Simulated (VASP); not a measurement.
# 2 units of NaCl (001) on Al(100): relaxation and electronic structure

Wanted: how 2 units of NaCl (001) on Al(100) relaxes, and what it costs to take an electron out.

Calculated with VASP 6.6.1; PBE; plane waves and PAW (Al, Na, Cl).

This is a report of a sequence of runs, with most program output left out.

**1. The starting structure**

The cell holds 12 atoms: 8 Al, 2 Na and 2 Cl. Its edges and angles: a = 3.988 Å, b = 3.988 Å, c = 29.312 Å, α = 90.0°, β = 90.0°, γ = 90.0°. Vacuum lies along c.

**2. Relaxing the slab**

All atoms relax at the fixed cell.

File INCAR:

```
SYSTEM = NaAl4Cl
PREC = Normal
ENCUT = 300
EDIFF = 1E-05
NELM = 120
ISMEAR = -1
SIGMA = 0.1
LREAL = .FALSE.
ALGO = Fast
GGA = PE
NBANDS = 32
LORBIT = 11
LWAVE = .FALSE.
LCHARG = .FALSE.
KPAR = 4
LASPH = .TRUE.
IBRION = 2
NSW = 40
ISIF = 2
EDIFFG = -0.03
POTIM = 0.4
MAXMIX = 40
IDIPOL = 3
LDIPOL = .TRUE.
DIPOL = 0.5 0.5 0.49
```

File POSCAR:

```
NaAl4Cl
1.0
    3.9880822500      0.0000000000      0.0000000000
    0.0000000000      3.9880822500      0.0000000000
    0.0000000000      0.0000000000     29.3118384518
Al Na Cl
8 2 2
Direct
    0.0000000000      0.5000000000      0.3070431769
    0.5000000000      0.0000000000      0.3070431769
    0.0000000000      0.0000000000      0.3769846383
    0.5000000000      0.5000000000      0.3769846383
    0.0000000000      0.5000000000      0.4469260997
    0.5000000000      0.0000000000      0.4469260997
    0.0000000000      0.0000000000      0.5168675611
    0.5000000000      0.5000000000      0.5168675611
    0.5000000000      0.5000000000      0.5967499610
    0.0000000000      0.0000000000      0.6929568231
    0.0000000000      0.0000000000      0.5967499610
    0.5000000000      0.5000000000      0.6929568231
```

File KPOINTS:

```
Automatic mesh
0
Gamma
8 8 1
0 0 0
```

Potentials, in the order of the species: Al, Na and Cl (PBE family, release 64).

The run is started by

```sh
$ mpirun -np 4 vasp_std
```

Run time: 3 min. Hardware: 4 MPI ranks of AMD EPYC 9R45, shared host; peak memory 0.95 GiB; 12 min of CPU time.

The data set Na keeps the semicore shell frozen, which is cheaper and a little less accurate. The run keeps the 8 symmetry operations of its start, so it cannot find a distortion of lower symmetry.

The steps of the relaxation (22 of 25):

| step | energy less that of the first step (eV) | largest force (eV/Å) |
| --- | --- | --- |
| 1 | 0.0000 | 3.3167 |
| 2 | -0.5660 | 1.4338 |
| 3 | -0.7650 | 0.8800 |
| 4 | -0.7873 | 0.6403 |
| 6 | -0.8516 | 0.4373 |
| 7 | -0.9309 | 0.4594 |
| 8 | -0.9890 | 0.4285 |
| 9 | -1.0898 | 0.3752 |
| 10 | -1.1146 | 0.7348 |
| 11 | -1.1307 | 0.4857 |
| 12 | -1.1939 | 0.2927 |
| 14 | -1.2470 | 0.2614 |
| 15 | -1.2649 | 0.1782 |
| 16 | -1.2686 | 0.1682 |
| 17 | -1.2694 | 0.1180 |
| 18 | -1.2772 | 0.0782 |
| 19 | -1.2801 | 0.0978 |
| 20 | -1.2803 | 0.1406 |
| 22 | -1.2854 | 0.0692 |
| 23 | -1.2873 | 0.0667 |
| 24 | -1.2874 | 0.0500 |
| 25 | -1.2886 | 0.0289 |

The atoms that moved most (Å):

| atom | dx | dy | dz | length |
| --- | --- | --- | --- | --- |
| Na9 | 0.000 | 0.000 | 0.802 | 0.802 |
| Cl12 | 0.000 | 0.000 | 0.782 | 0.782 |
| Cl11 | 0.000 | 0.000 | 0.706 | 0.706 |
| Na10 | 0.000 | 0.000 | 0.651 | 0.651 |
| Al8 | 0.000 | 0.000 | -0.415 | 0.415 |
| Al1 | 0.000 | 0.000 | -0.375 | 0.375 |
| Al2 | 0.000 | 0.000 | -0.375 | 0.375 |
| Al5 | 0.000 | 0.000 | -0.374 | 0.374 |

Final coordinates:

```
Al Na Cl
1.0
     3.98808    0.00000    0.00000
     0.00000    3.98808    0.00000
     0.00000    0.00000   29.31184
Al Na Cl
8 2 2
Direct
  0.00000 0.50000 0.29426
  0.50000 0.00000 0.29426
  0.00000 0.00000 0.36486
  0.50000 0.50000 0.36452
  0.00000 0.50000 0.43416
  0.50000 0.00000 0.43416
  0.00000 0.00000 0.50640
  0.50000 0.50000 0.50270
  0.50000 0.50000 0.62412
  0.00000 0.00000 0.71515
  0.00000 0.00000 0.62084
  0.50000 0.50000 0.71965
```

This step gave:

```yaml
electronic_cycles: 252
electrons: 40
free_energy_toten: -41.53 eV
energy_at_zero_smearing: -41.48 eV
fermi_energy: 0.6176 eV
labelled_metallic_from_the_levels_on_this_mesh: yes
dipole_moment: 0, 0, -0.04288 e·Å
```

The run ended after 25 ionic steps, 1.289 eV below its first step, once the forces on the free atoms met EDIFFG = -0.03.

Only the dipole across the slab is computed (IDIPOL = 3); zeros along the plane are no results.

VASP counts the dipole in electrons times Å, so a positive number points the physical dipole along −c.

**3. Potential and states of the slab**

A static run writes the electrostatic potential without exchange and correlation (LVHAR), which is flat in the vacuum and gives the level to count from. The dipole correction cancels the field that unlike faces would set up across the vacuum.

File INCAR:

```
SYSTEM = NaAl4Cl
PREC = Normal
ENCUT = 300
EDIFF = 1E-06
NELM = 120
ISMEAR = -1
SIGMA = 0.1
LREAL = .FALSE.
ALGO = Fast
GGA = PE
NBANDS = 48
LORBIT = 11
LWAVE = .FALSE.
LCHARG = .TRUE.
LASPH = .TRUE.
IDIPOL = 3
LDIPOL = .TRUE.
DIPOL = 0.5 0.5 0.49
LVHAR = .TRUE.
LVACPOTAV = .TRUE.
LELF = .TRUE.
NEDOS = 1500
```

File POSCAR:

```
NaAl4Cl
1.0
    3.9880822500      0.0000000000      0.0000000000
    0.0000000000      3.9880822500      0.0000000000
    0.0000000000      0.0000000000     29.3118384518
Al Na Cl
8 2 2
Direct
    0.0000000000      0.5000000000      0.2942557435
    0.5000000000      0.0000000000      0.2942557435
    0.0000000000      0.0000000000      0.3648616203
    0.5000000000      0.5000000000      0.3645198763
    0.0000000000      0.5000000000      0.4341551201
    0.5000000000      0.0000000000      0.4341551201
    0.0000000000      0.0000000000      0.5063989488
    0.5000000000      0.5000000000      0.5027019025
    0.5000000000      0.5000000000      0.6241159358
    0.0000000000      0.0000000000      0.7151508557
    0.0000000000      0.0000000000      0.6208381040
    0.5000000000      0.5000000000      0.7196475496
```

KPOINTS is that of step 2.

File KPOINTS_OPT:

```
Line mode
14
Line-mode
Reciprocal
  0.50000000   0.50000000   0.00000000 M
  0.00000000   0.00000000   0.00000000 GAMMA

  0.00000000   0.00000000   0.00000000 GAMMA
  0.00000000   0.50000000   0.00000000 X

  0.00000000   0.50000000   0.00000000 X
  0.50000000   0.50000000   0.00000000 M
```

The run is started by

```sh
$ mpirun -np 4 vasp_std
```

Wall time 50 s (4 MPI ranks); peak memory 0.66 GiB; 3.2 min of CPU time.

Numbers from this step:

- electronic cycles: 25
- Fermi energy: 0.6175 eV
- DOS at the Fermi level: 3.316 states/eV/cell
- dipole moment: 0, 0, -0.04305 e·Å
- vacuum levels: 4.414, 4.902 eV
- work functions of the upper and lower face: 3.796, 4.285 eV

The electronic bands at the labelled points (eV, zero at the Fermi level; # counts the bands kept):

| point | #14 | #15 | #16 | #17 | #18 | #19 | #20 | #21 |
| --- | --- | --- | --- | --- | --- | --- | --- | --- |
| M | -3.25 | -2.77 | -2.76 | -2.76 | -2.65 | -0.14 | -0.03 | -0.03 |
| 0.46 of the way | -2.93 | -1.84 | -1.82 | -1.10 | -0.83 | 0.21 | 0.87 | 0.87 |
| Γ | -1.05 | -1.05 | -0.89 | -0.88 | 0.52 | 0.53 | 0.87 | 0.87 |
| 0.54 of the way | -1.70 | -1.40 | -0.43 | -0.27 | 0.32 | 1.12 | 1.48 | 1.90 |
| X | -2.07 | -0.20 | -0.17 | -0.04 | 0.13 | 1.05 | 1.11 | 1.34 |
| 0.46 of the way | -3.07 | -1.79 | -1.78 | -1.75 | -1.63 | 0.24 | 0.24 | 0.39 |
| M | -3.25 | -2.77 | -2.76 | -2.76 | -2.65 | -0.14 | -0.03 | -0.03 |

Of the projections kept (Al, Na, Cl), the largest for each band there; the rest of the weight can lie on other orbitals:

| point | #14 | #15 | #16 | #17 | #18 | #19 | #20 | #21 |
| --- | --- | --- | --- | --- | --- | --- | --- | --- |
| M | Cl 0.99 | Al 1.00 | Al 0.98 | Al 0.98 | Al 0.74 | Al 0.98 | Al 0.99 | Al 0.99 |
| Γ | Al 1.00 | Al 1.00 | Al 1.00 | Al 1.00 | Al 1.00 | Al 1.00 | Al 1.00 | Al 1.00 |
| X | Al 0.79 | Al 1.00 | Al 1.00 | Al 0.95 | Al 0.88 | Al 1.00 | Al 1.00 | Al 1.00 |
| M | Cl 0.99 | Al 1.00 | Al 0.98 | Al 0.98 | Al 0.74 | Al 0.98 | Al 0.99 | Al 0.99 |

The density of states has structure finer than the step of the table below, so its rows give means over 1 eV, whole bins alone (the curve runs from -12.0 to 7.93 eV). Peaks (eV: height): total -3.2: 13.5, 4.6: 9.24, 6.3: 11.3, 7.3: 11.8; Al s -7.0: 0.576, -5.8: 0.514, -3.7: 0.567, -2.0: 0.494; Al p 4.3: 0.929, 5.6: 0.992, 6.8: 1.09, 7.4: 1.08; Na s -4.3: 0.105, 4.7: 0.288; Na p -3.5: 0.0469, 6.3: 0.135, 7.4: 0.230.

Means over bins of 0.076 eV. Table of density of states by energy, zero at the Fermi level; means over each step; values in states/eV/cell:

| energy (eV) | total | Al s | Al p | Na s | Na p | Cl p |
| --- | --- | --- | --- | --- | --- | --- |
| -11 | 0.133 | 0.0351 | 0.00127 | 0 | 0 | 0 |
| -10 | 0.650 | 0.164 | 0.0133 | 0 | 0 | 0 |
| -9 | 1.25 | 0.294 | 0.0453 | 0 | 0 | 1.7e-4 |
| -8 | 1.39 | 0.305 | 0.0747 | 0 | 0 | 2.7e-4 |
| -7 | 2.07 | 0.417 | 0.142 | 6.4e-5 | 2.6e-5 | 0.00205 |
| -6 | 2.05 | 0.374 | 0.171 | 1.7e-4 | 3.5e-5 | 0.00520 |
| -5 | 2.75 | 0.373 | 0.213 | 0.00991 | 0.00238 | 0.277 |
| -4 | 8.73 | 0.421 | 0.312 | 0.0608 | 0.0343 | 3.32 |
| -3 | 8.02 | 0.356 | 0.311 | 0.00608 | 0.0214 | 3.45 |
| -2 | 3.78 | 0.412 | 0.525 | 7.5e-4 | 7.0e-4 | 0.0693 |
| -1 | 3.36 | 0.296 | 0.501 | 8.3e-4 | 9.6e-4 | 0.0407 |
| 0 | 3.43 | 0.274 | 0.530 | 0.00122 | 0.00114 | 0.0195 |
| 1 | 4.27 | 0.346 | 0.642 | 0.00464 | 0.00187 | 0.0155 |
| 2 | 3.98 | 0.293 | 0.546 | 0.0145 | 0.00362 | 0.0208 |
| 3 | 4.97 | 0.318 | 0.623 | 0.0544 | 0.0119 | 0.0473 |
| 4 | 6.77 | 0.353 | 0.791 | 0.106 | 0.0370 | 0.0850 |
| 5 | 8.02 | 0.280 | 0.679 | 0.222 | 0.0954 | 0.163 |
| 6 | 10.4 | 0.282 | 0.833 | 0.206 | 0.126 | 0.256 |
| 7 | 10.3 | 0.242 | 0.928 | 0.179 | 0.150 | 0.250 |

The planar average of the electrostatic potential oscillates, so the rows of the table below give means over windows of 1 Å about each position, cut where the curve ends. Its maxima inside the range that stand out by 2 % of the span (Å: eV): 9.7: -1.79, 11.7: -1.95, 13.7: -1.83, 16.6: 3.35, 19.7: 2.72. Its minima: 8.6: -15.6, 10.7: -15.8, 12.7: -15.7, 14.8: -15.5, 18.3: -10.9, 21.1: -10.8.

Zero at the Fermi level. The planar average of the electrostatic potential by height; means over each step:

height (Å), planar average of the electrostatic potential (eV) and a bar from the least value:
```
        0        4.3 ##############################
        1        4.3 ##############################
        2        4.3 ##############################
        3        4.3 ##############################
        4        4.3 ##############################
        5        4.3 ##############################
        6        4.2 ##############################
        7        3.2 ############################
        8       -5.5 ###########
        9       -9.8 ###
       10       -5.7 ###########
       11      -10.7 #
       12       -5.4 ###########
       13      -11.0 
       14       -4.6 #############
       15      -11.3 
       16        1.3 ########################
       17        2.5 ###########################
       18       -7.5 #######
       19       -1.1 ####################
       20        1.3 ########################
       21       -8.4 ######
       22        0.8 #######################
       23        3.7 #############################
       24        3.8 #############################
       25        3.8 #############################
       26        3.8 #############################
       27        3.8 #############################
       28        3.8 #############################
       29        4.0 #############################
```

Density of states in the PAW spheres, an atom over height of the layer and energy from the Fermi level.

Ten even steps from '0' (0.00 states/eV) to '9' (3.07 states/eV), each cell a mean:
```
000000000
000000000
000000000
000000000
000000000
000000000
000000000
000000000
000001001
000006009
000007008
000005004
000005003
000001000
000000000
000000000
000000000
000000000
000000000
000000000
000000000
000000000
```
Columns: height of the layer (Å) from 8.6 to 21.1 (not evenly spaced); rows upwards: energy from the Fermi level (eV) from -7.9 to 0.5.

Valence density in the ca plane at fractional y = 0.000, with atoms of Al and Na and Cl within 0.2 Å of it. It is the smooth field of the valence electrons, not physical close to the nuclei.

Values in e/Å³, 6 rows by 16 columns, each cell a mean:
```
0.1 0.2 0.1 0.2 0.1 0.2 0.1 0.1 0.1 1.2 1.1 0.1 0.0 0.0 0.0 0.0
0.2 0.2 0.2 0.2 0.2 0.2 0.2 0.1 0.1 0.3 0.3 0.0 0.0 0.0 0.0 0.0
0.1 0.2 0.1 0.2 0.1 0.2 0.1 0.1 0.0 0.0 0.0 0.0 0.0 0.0 0.0 0.0
0.1 0.2 0.1 0.2 0.1 0.2 0.1 0.1 0.0 0.1 0.1 0.0 0.0 0.0 0.0 0.0
0.2 0.2 0.2 0.2 0.2 0.2 0.2 0.1 0.1 0.6 0.5 0.1 0.0 0.0 0.0 0.0
0.1 0.2 0.1 0.2 0.1 0.2 0.1 0.1 0.2 1.2 1.2 0.1 0.0 0.0 0.0 0.0
```
Columns run along c (16.0 Å, from fractional 0.29 to 0.84 of the cell), rows up along a (4.0 Å). Atoms in or near the plane, at fractional coordinates: Al at (0.29, 0.50), Al at (0.36, 0.00), Al at (0.43, 0.50), Al at (0.51, 0.00), Na at (0.72, 0.00), Cl at (0.62, 0.00).

ELF in the ca plane at fractional y = 0.000, with atoms of Al and Na and Cl within 0.2 Å of it. It is the smooth field of the valence electrons, not physical close to the nuclei.

Ten even steps from '0' (0.00) to '9' (0.87), each cell a mean:
```
33355201464333453125741489879985100000000000
55566544665545566567731379999973000000000030
76666655666556666677620147898731000000000000
32455434565223654444310013444200000000000000
00244323453001443222210000000000000000000000
21354333464102553333210001121100000000000000
65565545566445655566420036777520000000000000
66666655666555666677731269999852000000000000
44456323565434554336741489989984100000001200
22344100354323442004741599648996200000000000
```
Columns run along c (16.0 Å, from fractional 0.29 to 0.84 of the cell), rows up along a (4.0 Å). Atoms in or near the plane, at fractional coordinates: Al at (0.29, 0.50), Al at (0.36, 0.00), Al at (0.43, 0.50), Al at (0.51, 0.00), Na at (0.72, 0.00), Cl at (0.62, 0.00).

Electrostatic potential energy in the ca plane at fractional y = 0.000, with atoms of Al and Na and Cl within 0.2 Å of it. With pseudopotentials it is smooth inside the atoms' cores, unlike the true potential.

Values in eV, 6 rows by 16 columns, each cell a mean:
```
  2 -10 -52  -5   2  -5 -52 -11   3 -40 -34   1 -22  -9   3   4
-12  -2  -4  -3 -12  -2  -4   1   4   1   1   3  -1   1   4   4
-66  -5   2 -12 -68  -9   3   4   4   4   4   4   3   4   4   4
-50  -3   2  -9 -53  -6   2   4   4   4   4   4   3   3   4   4
 -4  -3 -12  -2  -4  -2 -12  -1   4  -6  -5   2  -5  -1   3   4
  3 -14 -68  -7   2  -7 -68 -15   3 -52 -45   0 -28 -12   3   4
```
Columns run along c (16.0 Å, from fractional 0.29 to 0.84 of the cell; values clipped at the 3rd and 97th percentile), rows up along a (4.0 Å). Atoms in or near the plane, at fractional coordinates: Al at (0.29, 0.50), Al at (0.36, 0.00), Al at (0.43, 0.50), Al at (0.51, 0.00), Na at (0.72, 0.00), Cl at (0.62, 0.00).

The density of states holds every band computed, so its fall toward the upper end of the range is no gap.

The map of layer states is cut here 0.5 eV above the Fermi level, so it leaves out the states above that.

The vacuum level lies 3.80 eV above the Fermi level at the upper face; the two faces differ by 0.49 eV, the step that the slab's dipole of -0.043 e·Å makes.

VASP counts the dipole in electrons times Å, so a positive number points the physical dipole along −c.

The program found no field-free point at its default tolerance, but its printed level agrees with the flat part of the planar average.

On this mesh the fine structure of the density of states is sampling noise, and high empty states may be cut by the number of bands.

**4. The slab in a field, field -0.1**

A field across the slab, with the atoms held, gives the electronic response: the dipole changes linearly with the field, and the energy has a linear term from the slab's own dipole and a quadratic one from its polarisability.

File INCAR:

```
SYSTEM = NaAl4Cl
PREC = Normal
ENCUT = 300
EDIFF = 1E-06
NELM = 120
ISMEAR = -1
SIGMA = 0.1
LREAL = .FALSE.
ALGO = Fast
GGA = PE
NBANDS = 32
LORBIT = 11
LWAVE = .FALSE.
LCHARG = .FALSE.
KPAR = 4
LASPH = .TRUE.
IDIPOL = 3
LDIPOL = .TRUE.
DIPOL = 0.5 0.5 0.49
EFIELD = -0.1
LVHAR = .TRUE.
```

POSCAR is that of step 3.

KPOINTS is that of step 3.

The run is started by

```sh
$ mpirun -np 4 vasp_std
```

Wall time 18 s (4 MPI ranks); peak memory 0.86 GiB.

This step gave:

| Property | Result |
| --- | --- |
| electronic cycles | 24 |
| free energy (TOTEN) | -41.54 eV |
| energy at zero smearing | -41.49 eV |
| Fermi energy | 0.5559 eV |
| dipole moment | 0, 0, -0.1584 e·Å |

[end of part 1 of 2]

[Lines on the potential files, build, host, timing and source positions are cut from VASP's logs without a mark.]

[Logs are printed without paths, hosts, clocks, repeated set-up lines and the standing remarks that a program may print on its own settings, such as how far it seeks lower states.]

[Hosts, paths, dates, database ids (printed as entryN), source tags and the programs' standing remarks are cut or masked in the printed files.]

[In band tables of VASP the shares of atoms and orbitals are scaled to a sum of 1 inside the atoms' spheres.]

[Runs that stopped without an error message from VASP are left out.]
